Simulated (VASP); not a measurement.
# YS (Pm-3m) in VASP: notebook

YS is run at these levels: r2SCAN; tasks: single point.

All numbers are computed with VASP 6.6.1; they aren't measurements. Logs are shortened: lines on timing, memory, paths and dates and some standing lists are left out, and cuts for length are marked.

### 1 The cell of the first run

It takes space group Pm-3m (No. 221, cubic). The conventional cell has a = 3.116 Å, b = 3.116 Å, c = 3.116 Å, α = 90.00°, β = 90.00°, γ = 90.00°. Y (site symmetry m-3m) has 8 S at 2.70 Å and 6 Y at 3.12 Å within 3.6 Å. S (site symmetry m-3m) has 8 Y at 2.70 Å and 6 S at 3.12 Å within 3.6 Å.

### 2 Single point, r2SCAN

File POSCAR:

```
YS
1.0
    3.1157580264      0.0000000000      0.0000000000
    0.0000000000      3.1157580264      0.0000000000
    0.0000000000      0.0000000000      3.1157580264
Y S
1 1
Direct
    0.0000000000      0.0000000000      0.0000000000
    0.5000000000      0.5000000000      0.5000000000
```

File INCAR.step1:

```
SYSTEM = YS
ALGO = Normal ; EDIFF = 1E-4
ENCUT = 520 ; GGA = PE
ISMEAR = 0 ; LASPH = .TRUE.
LCHARG = .FALSE. ; LREAL = .FALSE.
LWAVE = .TRUE. ; NBANDS = 16
NELM = 100 ; PREC = Accurate
SIGMA = 0.05
```

File INCAR.step2:

```
SYSTEM = YS
ALGO = Normal ; EDIFF = 1E-7
ENCUT = 520 ; ISIF = 2
ISMEAR = 0 ; ISTART = 1
LASPH = .TRUE. ; LCHARG = .FALSE.
LMIXTAU = .TRUE. ; LREAL = .FALSE.
LWAVE = .FALSE. ; METAGGA = R2SCAN
NBANDS = 16 ; NELM = 100
PREC = Accurate ; SIGMA = 0.05
```

File KPOINTS:

```
k-points
0
G
  6 6 6
  0 0 0
```

Potentials or basis: VASP PAW PBE potentials, release 64 (Y_sv, S).

Launch:

```sh
> cat potpaw_PBE.64/Y_sv/POTCAR potpaw_PBE.64/S/POTCAR > POTCAR
> cp INCAR.step1 INCAR
> mpirun -np 1 vasp_std > vasp.out
> cp INCAR.step2 INCAR
> mpirun -np 1 vasp_std > vasp.out
```

OUTCAR:

```text
SYSTEM = YS
   EDIFF = 1E-7
   ENCUT = 520
   ISIF = 2
   ISMEAR = 0
   ISTART = 1
   LASPH = .TRUE.
   LREAL = .FALSE.
   METAGGA = R2SCAN
   NELM = 100
   PREC = Accurate

 ion  position               nearest neighbor table
   1  0.000  0.000  0.000-   2 2.70   2 2.70   2 2.70   2 2.70   2 2.70   2 2.70   2 2.70   2 2.70

   2  0.500  0.500  0.500-   1 2.70   1 2.70   1 2.70   1 2.70   1 2.70   1 2.70   1 2.70   1 2.70

  LATTYP: Found a simple cubic cell.
 ALAT       =     3.1157580264

  Lattice vectors:

 A1 = (   3.1157580264,   0.0000000000,   0.0000000000)
 A2 = (   0.0000000000,   3.1157580264,   0.0000000000)
 A3 = (   0.0000000000,   0.0000000000,   3.1157580264)

Analysis of symmetry for initial positions (statically):
=====================================================================
 Subroutine PRICEL returns:
 Original cell was already a primitive cell.

 Routine SETGRP: Setting up the symmetry group for a
 simple cubic supercell.

 Subroutine GETGRP returns: Found 48 space group operations
 (whereof 48 operations were pure point group operations)
 out of a pool of 48 trial point group operations.

The static configuration has the point symmetry O_h .

Analysis of symmetry for dynamics (positions and initial velocities):
=====================================================================
 Subroutine PRICEL returns:
 Original cell was already a primitive cell.

 Routine SETGRP: Setting up the symmetry group for a
 simple cubic supercell.

 Subroutine GETGRP returns: Found 48 space group operations
 (whereof 48 operations were pure point group operations)
 out of a pool of 48 trial point group operations.

The dynamic configuration has the point symmetry O_h .

 Subroutine INISYM returns: Found 48 space group operations
 (whereof 48 operations are pure point group operations),
 and found     1 'primitive' translations

----------------------------------------------------------------------------------------

                                     Primitive cell

  volume of cell :      30.2476

  direct lattice vectors                    reciprocal lattice vectors
     3.115758026  0.000000000  0.000000000     0.320949185  0.000000000  0.000000000
     0.000000000  3.115758026  0.000000000     0.000000000  0.320949185  0.000000000
     0.000000000  0.000000000  3.115758026     0.000000000  0.000000000  0.320949185

  length of vectors
     3.115758026  3.115758026  3.115758026     0.320949185  0.320949185  0.320949185

  position of ions in fractional coordinates (direct lattice)
     0.000000000  0.000000000  0.000000000
     0.500000000  0.500000000  0.500000000

  ion indices of the primitive-cell ions
   primitive index   ion index
                 1           1
                 2           2

----------------------------------------------------------------------------------------

 KPOINTS: k-points

Automatic generation of k-mesh.
 Grid dimensions read from file:
 generate k-points for:    6    6    6

 Generating k-lattice:

  Cartesian coordinates                     Fractional coordinates (reciprocal lattice)
     0.053491531  0.000000000  0.000000000     0.166666667  0.000000000  0.000000000
     0.000000000  0.053491531  0.000000000     0.000000000  0.166666667  0.000000000
     0.000000000  0.000000000  0.053491531     0.000000000  0.000000000  0.166666667

  Length of vectors
     0.053491531  0.053491531  0.053491531

  Shift w.r.t. Gamma in fractional coordinates (k-lattice)
     0.000000000  0.000000000  0.000000000

 Subroutine IBZKPT returns following result:
 ===========================================

 Found     20 irreducible k-points:

 Following reciprocal coordinates:
            Coordinates               Weight
  0.000000  0.000000  0.000000      1.000000
  0.166667  0.000000  0.000000      6.000000
  0.333333  0.000000  0.000000      6.000000
  0.500000  0.000000  0.000000      3.000000
  0.166667  0.166667  0.000000     12.000000
  0.333333  0.166667  0.000000     24.000000
[... 12 lines left out ...]
  0.500000  0.500000  0.333333      6.000000
  0.500000  0.500000  0.500000      1.000000
   k-points           NKPTS =     20   k-points in BZ     NKDIM =     20   number of bands    NBANDS=     16
   number of dos      NEDOS =    301   number of ions     NIONS =      2
   total plane-waves  NPLWV =  13824
   dimension x,y,z NGX =    24 NGY =   24 NGZ =   24
   dimension x,y,z NGXF=    48 NGYF=   48 NGZF=   48
   ions per type =               1   1
   NGX,Y,Z   is equivalent  to a cutoff of  12.81, 12.81, 12.81 a.u.
   NGXF,Y,Z  is equivalent  to a cutoff of  25.61, 25.61, 25.61 a.u.
 SYSTEM =  YS
   PREC   = accura    normal or accurate (medium, high low for compatibility)
   ISTART =      1    job   : 0-new  1-cont  2-samecut
   ICHARG =      0    charge: 1-file 2-atom 10-const
   ISPIN  =      1    spin polarized calculation?
   LNONCOLLINEAR =      F non collinear calculations
   LSORBIT =      F    spin-orbit coupling
   LASPH  =      T    aspherical Exc in radial PAW
   ENCUT  =  520.0 eV  38.22 Ry    6.18 a.u.   5.79  5.79  5.79*2*pi/ulx,y,z
   NELM   =    100;   NELMIN=  2; NELMDL=  0     # of ELM steps
   EDIFF  = 0.1E-06   stopping-criterion for ELM
   LREAL  =      F    real-space projection
   EDIFFG = 0.1E-05   stopping-criterion for IOM
   NSW    =      0    number of steps for IOM
   IBRION =     -1    ionic relax: 0-MD 1-quasi-New 2-CG
   NFREE  =      0    steps in history (QN), initial steepest desc. (CG)
   ISIF   =      2    stress and relaxation
   ISYM   =      2    0-nonsym 1-usesym 2-fastsym
   POTIM  = 0.5000    time-step for ionic-motion
   TEBEG  =    0.0;   TEEND  =   0.0 temperature during run
   PSTRESS=    0.0 pullay stress
   NELECT =      17.0000    total number of electrons
   NUPDOWN=      -1.0000    fix difference up-down
   EMIN   =  10.00;   EMAX   =-10.00  energy-range for DOS
   EFERMI =   0.00;   METHOD = LEGACY
   ISMEAR =     0;   SIGMA  =   0.05  broadening in eV -4-tet -1-fermi 0-gaus
   EFERMI_NEDOS =   21; number of points for ismear=-14 and -15
   IALGO  =     38    algorithm
   IMIX   =      4    mixing-type and parameters
     AMIX     =   0.40;   BMIX     =  1.00
     AMIX_MAG =   1.60;   BMIX_MAG =  1.00
  volume/ion in A,a.u.               =      15.12       102.06
  Fermi-wavevector in a.u.,A,eV,Ry     =   1.351017  2.553052 24.833985  1.825246
  Thomas-Fermi vector in A             =   2.478473
   LORBIT       =      0    0 simple, 1 ext, 2 COOP (PROOUT), +10 PAW based schemes
   METAGGA = R2SCAN    functional components
   LHFCALC =     F    Hartree Fock is set to
   AEXX    =    0.0000 exact exchange contribution
   IVDW    =     0    specifies the selected vdW correction
   LEPSILON=     F    determine dielectric tensor
   LRPA    =     F    only Hartree local field effects (RPA)
 non-spin polarized calculation
 Gauss-broadening in eV      SIGMA  =   0.05
  energy-cutoff  :      520.00
  volume of cell :       30.25
 maximum number of plane-waves:       840
 NGX is ok and might be reduce to    24
   NGX = 11   NGY = 11   NGZ = 11

 number of electron      16.9999999 magnetization

 Free energy of the ion-electron system (eV)
  ---------------------------------------------------
  ext. energy  EPLUGINS =         0.00000000
  ---------------------------------------------------
  free energy    TOTEN  =       -30.96834166 eV

  energy without entropy =      -30.96632891  energy(sigma->0) =      -30.96733529

 E-fermi :   9.7340     XC(G=0): -12.8348

 val. band max:        9.3786330276   @ k =   0.3333   0.3333   0.0000
 cond. band min:       9.7686059000   @ k =   0.5000   0.3333   0.1667
 fundamental gap:      0.3899728724
 Fermi energy:         9.7339671682

 k-point     1 :       0.0000    0.0000    0.0000
  band No.  band energies     occupation
      1     -34.5839      2.00000
      2     -13.5852      2.00000
      3     -13.5852      2.00000
      4     -13.5852      2.00000
      5      -7.3104      2.00000
      6       6.8880      2.00000
[... 8 lines left out ...]
     15      20.2610      0.00000
     16      20.2610      0.00000

 k-point     2 :       0.1667    0.0000    0.0000
  band No.  band energies     occupation
      1     -34.5481      2.00000
      2     -14.0394      2.00000
      3     -13.5465      2.00000
      4     -13.5465      2.00000
      5      -6.7613      2.00000
      6       4.5911      2.00000
[... 8 lines left out ...]
     15      18.0862      0.00000
     16      21.2385      0.00000

 k-point     3 :       0.3333    0.0000    0.0000
  band No.  band energies     occupation
      1     -34.4756      2.00000
      2     -14.8145      2.00000
      3     -13.4680      2.00000
      4     -13.4680      2.00000
      5      -5.6157      2.00000
      6       2.1476      2.00000
[... 8 lines left out ...]
     15      17.6664      0.00000
     16      20.6462      0.00000

 k-point     4 :       0.5000    0.0000    0.0000
  band No.  band energies     occupation
      1     -34.4387      2.00000
      2     -15.1570      2.00000
      3     -13.4280      2.00000
      4     -13.4280      2.00000
      5      -4.9247      2.00000
      6       0.9822      2.00000
[... 8 lines left out ...]
     15      17.0421      0.00000
     16      18.6666      0.00000
[... 248 lines left out ...]
 k-point    18 :       0.5000    0.3333    0.3333
  band No.  band energies     occupation
      1     -34.2465      2.00000
      2     -14.5477      2.00000
      3     -14.2287      2.00000
      4     -14.1645      2.00000
      5      -4.8858      2.00000
      6       2.1157      2.00000
[... 8 lines left out ...]
     15      19.7787      0.00000
     16      19.8783      0.00000

 k-point    19 :       0.5000    0.5000    0.3333
  band No.  band energies     occupation
      1     -34.2147      2.00000
      2     -14.4606      2.00000
      3     -14.4606      2.00000
      4     -14.1344      2.00000
      5      -4.6479      2.00000
      6       1.8808      2.00000
[... 8 lines left out ...]
     15      19.6195      0.00000
     16      19.6195      0.00000

 k-point    20 :       0.5000    0.5000    0.5000
  band No.  band energies     occupation
      1     -34.1834      2.00000
      2     -14.3905      2.00000
      3     -14.3905      2.00000
      4     -14.3904      2.00000
      5      -4.1095      2.00000
      6       1.4032      2.00000
[... 8 lines left out ...]
     15      18.2328      0.00000
     16      18.2328      0.00000

------------------------ aborting loop because EDIFF is reached ----------------------------------------

  FORCE on cell =-STRESS in cart. coord.  units (eV):
  Direction    XX          YY          ZZ          XY          YZ          ZX
  --------------------------------------------------------------------------------------
  -------------------------------------------------------------------------------------
  Total        8.4925338      8.4925338      8.4925338      0.0000000      0.0000000     -0.0000000
  in kB      449.8385774    449.8385774    449.8385774      0.0000000      0.0000000     -0.0000000
  external PRESSURE =     449.8385774 kB  Pullay stress =       0.0000000 kB

 VOLUME and BASIS-vectors are now :
 -----------------------------------------------------------------------------
  energy-cutoff  :      520.00
  volume of cell :       30.25
      direct lattice vectors                 reciprocal lattice vectors
     3.115758026  0.000000000  0.000000000     0.320949185  0.000000000  0.000000000
     0.000000000  3.115758026  0.000000000     0.000000000  0.320949185  0.000000000
     0.000000000  0.000000000  3.115758026     0.000000000  0.000000000  0.320949185

 POSITION                                       TOTAL-FORCE (eV/Angst)
 -----------------------------------------------------------------------------------
      0.00000      0.00000      0.00000         0.000000      0.000000      0.000000
      1.55788      1.55788      1.55788         0.000000      0.000000      0.000000
 -----------------------------------------------------------------------------------
    total drift:                                0.000000      0.000000     -0.000000

  FREE ENERGIE OF THE ION-ELECTRON SYSTEM (eV)
  ---------------------------------------------------
  free  energy   TOTEN  =       -30.9683416591 eV

  energy  without entropy=      -30.9663289118  energy(sigma->0) =      -30.96733529
```

Run time: 23 s. Hardware: 1 thread of Intel Xeon 6975P-C (Granite Rapids), shared host; peak memory 0.15 GiB.

What came out:

- Free energy: -30.9683 eV
- Pressure: 45.0 GPa
- Band gap on the k mesh: zero (an odd number of electrons rules out a gap without spin polarisation)

Caveat: the cell stands under pressure; the PAW data sets were made with another functional, which shifts forces and pressure a little.

(Part 1 of 2 ends here.)
